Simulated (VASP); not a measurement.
Given:

```yaml
crystal:
  lattice:
    - [-1.49397, 1.49397, 1.49397]
    - [1.49397, -1.49397, 1.49397]
    - [1.49397, 1.49397, -1.49397]
  atoms:
    - { symbol: V, position: [0.00000, 0.00000, 0.00000] }
```

Level of theory: PBE GGA, VASP's PBE PAW potentials (set 64) (plane waves; VASP 6.6.1). Run with 480 eV cut-off, 16×16×16 Γ-centred mesh, first-order Methfessel-Paxton smearing of 0.10 eV, potentials V_sv.

Each row applies one change to this cell, which was relaxed at other settings and keeps the small stress of the first row; at a fixed cut-off the stress holds a Pulay part, so it need not integrate to ΔE exactly. Stress is in GPa, positive when the cell is compressed.

```csv
change,ΔE (meV/atom),σxx,σyy,σzz,"largest shear component, with its sign (GPa)",largest force (eV/Å)
none,0.0,1.63,1.63,1.63,0.00,0.000
biaxial strain of +1.5 % in the xy plane,2.1,-4.06,-4.06,-2.75,0.00,0.000
uniaxial strain of -2.0 % along y,7.4,4.88,6.83,4.88,0.00,0.000
uniaxial strain of -1.5 % along x,4.7,5.41,4.06,4.06,0.00,0.000
biaxial strain of -2.0 % in the xy plane,20.6,10.56,10.56,8.24,0.00,0.000
biaxial strain of -1.5 % in the yz plane,12.7,6.57,8.11,8.11,0.00,0.000
```

Failed runs are left out, and for metals the shear rows, which the mesh's noise covers.

The compound is V in the bcc structure. The run is not spin-polarised, so no magnetic state was tried.
